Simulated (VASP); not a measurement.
Runs of VASP 6.6.1 on RbPd. The structure is cubic, space group Fm-3m (No. 225). Conventional cell: a = 6.194 Å, b = 6.194 Å, c = 6.194 Å, α = 90.00°, β = 90.00°, γ = 90.00°. Rb (site symmetry m-3m) has 6 Pd at 3.10 Å as nearest neighbours. Pd (site symmetry m-3m) has 6 Rb at 3.10 Å as nearest neighbours. The cell was built by a generator and needn't be a form met in nature.

```tsv
task	level	potentials or basis	spin	cell	k mesh	cutoff (eV)	smearing	gap on the mesh (eV)	pressure (GPa)	relaxed volume (Å³/atom)
single point	PBE	VASP PAW PBE potentials, release 64 (Rb_sv, Pd)	off	as given	8 × 8 × 8	520	fermi-dirac 0.05 eV	none	4.0	-
relaxation of cell and atoms	PBE	VASP PAW PBE potentials, release 64 (Rb_sv, Pd)	off	relaxed	8 × 8 × 8	600	methfessel-paxton 0.2 eV	none	0.1	37.41
density of states	SCAN+D3	VASP PAW PBE potentials, release 64 (Rb_pv, Pd)	non-collinear, random start, SOC	as given	6 × 6 × 6	500	tetrahedron	-	(a)	-
relaxation of cell and atoms	LDA	VASP PAW LDA potentials, release 64 (Rb_sv, Pd)	off	relaxed	8 × 8 × 8	600	methfessel-paxton 0.2 eV	none	0.0	29.18
```

Q: Fill in the values left out.

A: (a) 3.4.

Caveats: the volume moved by over 15 % at a fixed basis, so the end points are rough (some runs); the PAW data sets were made with another functional, which shifts forces and pressure a little (some runs).

A k mesh can miss the band edges, and rows without SOC leave out spin-orbit coupling on Pd, Rb.

A gap of «none» marks a metal or a gap under the smearing width.

The runs don't all hold the same shells in valence.

Cost: 4 timed runs behind this (inputs of 2 atoms) took 37 s to 21 min of wall time each, on one MPI rank of Intel Xeon Platinum 8488C (Sapphire Rapids). Of these: PBE single point, 37 s; LDA cell relaxation, 42 s; PBE cell relaxation, 82 s. Launch command of the longest: `mpirun -np 1 vasp_ncl > vasp.out`. Each time covers all that its run computed. The hosts were shared with other jobs.
